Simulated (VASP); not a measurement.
OSZICAR of a VASP run on Ho (hcp):

OSZICAR:
```
       N       E                     dE             d eps       ncg     rms          rms(c)
DAV:   1     0.769938802381E+02    0.76994E+02   -0.80998E+03  5112   0.121E+03
DAV:   2    -0.449712101185E+01   -0.81491E+02   -0.80093E+02  6587   0.517E+02
DAV:   3    -0.882516186109E+01   -0.43280E+01   -0.40788E+01  7476   0.848E+01
DAV:   4    -0.901611590944E+01   -0.19095E+00   -0.18139E+00  7710   0.120E+01
DAV:   5    -0.902134705185E+01   -0.52311E-02   -0.51970E-02  7442   0.207E+00    0.240E+01
DAV:   6    -0.902146441908E+01   -0.11737E-03   -0.26364E-02  7526   0.211E+00    0.144E+01
DAV:   7    -0.902971082709E+01   -0.82464E-02   -0.48157E-02  7114   0.296E+00    0.308E-01
DAV:   8    -0.902943353230E+01    0.27729E-03   -0.29446E-03  6621   0.591E-01    0.614E-02
DAV:   9    -0.902945195574E+01   -0.18423E-04   -0.21140E-04  7540   0.173E-01    0.331E-02
DAV:  10    -0.902944562806E+01    0.63277E-05   -0.28440E-05  7526   0.558E-02    0.447E-02
DAV:  11    -0.902944633847E+01   -0.71041E-06   -0.25659E-06  7266   0.161E-02    0.425E-03
DAV:  12    -0.902944658800E+01   -0.24952E-06   -0.21369E-07  4409   0.587E-03    0.173E-03
DAV:  13    -0.902944654778E+01    0.40216E-07   -0.47355E-08  3786   0.579E-03
   1 F= -.90294465E+01 E0= -.90297399E+01  d E =-.902945E+01
```

Task: Which electronic solver shows in the log?

Result: It is blocked Davidson (ALGO = Normal, or the opening steps of other solvers). The INCAR had ALGO = Normal.

Task: Can the final energy be trusted as converged?

Result: Self-consistency was reached. It stopped with EDIFF = 1E-7, NELM = 100, NSW = 30 and EDIFFG = -0.01 after 1 ionic step (PBE GGA, plane waves, VASP's PBE PAW potentials (set 64)). The 4f electrons are frozen in the core of the lanthanide potential, so the 4f levels and their magnetism are missing.

The metal is Ho in the hcp structure. This cell was strained on purpose, by 0.005 along y.
